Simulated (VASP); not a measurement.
Crystal: NbSiO4.

```
Nb Si O
1.0
    -3.35932    3.28158    2.74511
     3.43294   -3.31903    2.87064
     3.38652    3.34624   -2.78744
Nb Si O
2 2 8
Cartesian
  -0.0818 3.3618 1.4273
  3.3860 -3.2726 2.9017
  0.0787 -0.0283 2.8334
  3.3991 0.0078 1.4107
  2.2171 3.2550 1.0519
  1.3492 -0.0257 3.9151
  -0.1171 1.1631 1.7053
  3.3790 2.1921 -0.9885
  3.4311 -1.1767 2.4511
  2.2605 0.0157 0.3840
  4.6412 -0.0108 0.3388
  3.3859 1.3005 2.3732
```

The cell was built by a generator and needn't be a form met in nature.

```yaml
Program: VASP 6.6.1
Task: relaxation of cell and atoms
Functional: PBE
Potentials_or_basis: VASP PAW PBE potentials, release 64 (Nb_sv, Si, O)
Cutoff: 520 eV
k_mesh: 5 × 5 × 5
Occupations: gaussian, width 0.15 eV
Spin: no spin polarisation
```

At the start: pressure 13.8 GPa; volume 10.57 Å³/atom.

**Question.** How do energy, volume and symmetry change on relaxing?

**Answer.** Over 29 steps the energy falls by 127.2 meV/atom and the volume is 10.85 Å³/atom (+2.6 %); space group I4_1/amd (No. 141, to 0.05 Å).

The path:
```tsv
step	energy change (eV)	largest force (eV/Å)	pressure (GPa)	volume (Å³)
1	0.0000	4.4684	13.79	126.88
2	1.4441	6.8947	-15.91	144.06
3	-0.9847	3.0408	-2.06	132.48
4	-0.9923	2.8189	-1.28	132.11
5	-1.2874	2.3812	-4.63	133.27
6	-1.3307	1.3923	-4.08	132.98
7	-1.4295	1.1685	2.65	129.03
8	-1.4671	0.7426	0.12	130.36
9	-1.5014	0.4700	0.32	129.73
10	-1.5041	0.3207	0.25	129.86
11	-1.5134	0.4791	0.22	129.92
12	-1.5145	0.3006	0.20	129.91
13	-1.5203	0.1648	0.19	130.11
14	-1.5203	0.1816	0.21	130.12
15	-1.5228	0.1197	-0.31	130.42
16	-1.5229	0.1077	-0.23	130.38
17	-1.5243	0.0927	-0.17	130.29
18	-1.5244	0.1196	-0.16	130.27
19	-1.5251	0.0938	0.19	130.07
20	-1.5251	0.0746	0.22	130.09
21	-1.5258	0.0525	0.11	130.12
22	-1.5259	0.0629	0.09	130.13
23	-1.5262	0.0416	-0.07	130.22
24	-1.5262	0.0426	-0.08	130.23
25	-1.5265	0.0342	-0.07	130.23
26	-1.5266	0.0425	-0.05	130.22
27	-1.5267	0.0515	0.08	130.17
28	-1.5267	0.0353	0.06	130.19
29	-1.5268	0.0255	0.01	130.19
```

Final structure:
```cif
data_structure
_symmetry_space_group_name_H-M 'P 1'
_symmetry_Int_Tables_number 1
_cell_length_a 5.5411
_cell_length_b 5.5424
_cell_length_c 5.5542
_cell_angle_alpha 106.328
_cell_angle_beta 106.339
_cell_angle_gamma 115.862
_cell_volume 130.19
loop_
_atom_site_label
_atom_site_type_symbol
_atom_site_fract_x
_atom_site_fract_y
_atom_site_fract_z
_atom_site_occupancy
Nb1 Nb 0.75008 0.24502 0.49941 1
Nb2 Nb 0.00011 0.99514 0.99937 1
Si1 Si 0.50026 0.49507 0.99943 1
Si2 Si 0.24993 0.74507 0.49928 1
O1 O 0.68926 0.50394 0.81892 1
O2 O 0.68949 0.86460 0.17971 1
O3 O 0.49186 0.30517 0.17902 1
O4 O 0.13066 0.30681 0.82009 1
O5 O 0.25898 0.93406 0.31851 1
O6 O 0.06196 0.37550 0.32008 1
O7 O 0.05979 0.73647 0.67874 1
O8 O 0.61971 0.93451 0.67990 1
```

Run time: the PBE cell relaxation behind this (12 atoms in its input) took 22 min on 4 MPI ranks of Intel Xeon Platinum 8259CL (Skylake/Cascade Lake). Launch command: `mpirun -np 4 vasp_std > vasp.out`. The host was shared with other jobs, which can slow a run.
